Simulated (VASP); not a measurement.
Method: PBE GGA + U (Dudarev), VASP's PBE PAW potentials (set 64) (plane waves; VASP).

VASP input:

**INCAR**
```
ALGO = Normal
EDIFF = 1E-6
ENCUT = 400
GGA = PE
ISIF = 2
ISMEAR = 1
ISPIN = 2
LASPH = .TRUE.
LCHARG = .FALSE.
LDAU = .TRUE.
LDAUJ = 0 0
LDAUL = 2 -1
LDAUPRINT = 1
LDAUTYPE = 2
LDAUU = 1.0 0
LMAXMIX = 4
LORBIT = 10
LREAL = .FALSE.
LWAVE = .FALSE.
MAGMOM = 3.6 3.6 0.0 0.0
NELM = 100
PREC = Accurate
SIGMA = 0.1
SYSTEM = MnSb
```

POSCAR:
```
MnSb
1
    2.0604710000    -3.6100190000     0.0000000000
    2.0604710000     3.6100190000     0.0000000000
    0.0000000000     0.0000000000     5.9004630000
Mn Sb
2 2
Direct
  0.0000000000   0.0000000000   0.5000000000
  0.0000000000   0.0000000000   0.0000000000
  0.3333330000   0.6666670000   0.2500000000
  0.6769530000   0.3436190000   0.7500000000
```

**KPOINTS**
```
Automatic mesh
0
Gamma
8 8 5
0 0 0
```

POTCAR, in this order: Mn_pv Sb (PBE.64 set). Program: vasp_std.

The moments were started parallel, and other spin orders were not tried in this run. Unless said otherwise, spin-orbit coupling is left out, though it shifts the bands of the heavy elements here.

Task: Predict the energy per atom (σ→0), cell moment, pressure, largest force, band gap (on the k-mesh).

Result: 
```
Item                                                         Value
------------------------  ----------------------------------------
energy per atom (σ→0)                               -6.263 eV/atom
cell moment                                                7.25 μB
band gap (on the k-mesh)  none (metal, semimetal or under 0.01 eV)
pressure                                                 -1.44 GPa
largest force                                      0.00961 Ry/bohr
```

File OSZICAR:
```
...
DAV:  10    -0.250467994211E+02   -0.18148E-01   -0.25886E-02 11502   0.137E+00    0.106E+00
DAV:  11    -0.250525973114E+02   -0.57979E-02   -0.74074E-03 12370   0.785E-01    0.436E-01
DAV:  12    -0.250533278956E+02   -0.73058E-03   -0.15363E-03 12476   0.289E-01    0.141E-01
DAV:  13    -0.250533654386E+02   -0.37543E-04   -0.17619E-04 11592   0.833E-02    0.862E-02
DAV:  14    -0.250533979968E+02   -0.32558E-04   -0.57706E-05 11592   0.549E-02    0.452E-02
DAV:  15    -0.250534039517E+02   -0.59549E-05   -0.10286E-05 11654   0.264E-02    0.104E-02
DAV:  16    -0.250534038693E+02    0.82384E-07   -0.13169E-06  6104   0.748E-03
   1 F= -.25053404E+02 E0= -.25053711E+02  d E =0.921197E-03  mag=     7.2510
```

The compound is MnSb in the NiAs type structure. The cell was not relaxed at this level, atoms are displaced from their ideal sites. The run is one of a series of settings (LDAU = .TRUE., LDAUJ = 0 0, LDAUL = 2 -1, LDAUTYPE = 2, LDAUU = 1.0 0 against the base run), some of them coarse on purpose.
